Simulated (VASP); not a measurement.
Method: PBEsol GGA, VASP's PBE PAW potentials (set 64) (plane waves; VASP).

The input files of a VASP run:

**INCAR**
```
SYSTEM = LiI
PREC = Accurate
ENCUT = 520
EDIFF = 1E-6
NELM = 100
ALGO = Normal
LREAL = .FALSE.
LASPH = .TRUE.
ISMEAR = 0
SIGMA = 0.05
GGA = PS
LMAXMIX = 4
LWAVE = .FALSE.
LCHARG = .FALSE.
IBRION = 2
ISIF = 3
NSW = 60
EDIFFG = -0.01
```

KPOINTS:
```
Automatic mesh
0
Gamma
7 7 7
0 0 0
```

POSCAR:
```
LiI
1.0
  0.0000000000   3.0100000000   3.0100000000
  3.0100000000   0.0000000000   3.0100000000
  3.0100000000   3.0100000000   0.0000000000
Li I
1 1
Cartesian
  0.0000000000   0.0000000000   0.0000000000
  3.0100000000   3.0100000000   3.0100000000
```

POTCAR, in this order: Li_sv I (PBE.64 set). Program: vasp_std.

Energy and stress use the plane-wave basis of the starting cell. Unless said otherwise, spin-orbit coupling is left out, though it shifts the bands of the heavy elements here.

What does the run give for the energy per atom (σ→0), volume per atom, band gap (on the k-mesh)?

The energy per atom (σ→0) is -3.079 eV/atom and the band gap (on the k-mesh) is 4.36 eV. The volume per atom is 25.71 Å³/atom.

**OSZICAR**
```
...
DAV:   8    -0.615750344784E+01   -0.34834E-06   -0.34999E-07   191   0.547E-03
   3 F= -.61575034E+01 E0= -.61575034E+01  d E =-.119700E-01
       N       E                     dE             d eps       ncg     rms          rms(c)
DAV:   1    -0.615797449510E+01   -0.47140E-03   -0.78536E-03   369   0.512E-01    0.115E-01
DAV:   2    -0.615763536758E+01    0.33913E-03   -0.76847E-04   432   0.191E-01    0.573E-02
DAV:   3    -0.615754407936E+01    0.91288E-04   -0.33733E-04   367   0.924E-02    0.349E-02
DAV:   4    -0.615754364332E+01    0.43603E-06   -0.88724E-06   451   0.252E-02
   4 F= -.61575436E+01 E0= -.61575436E+01  d E =-.120101E-01
```

The compound is LiI in the rock salt structure. This run relaxes it. Symmetry was kept, so distortions that lower it aren't found.
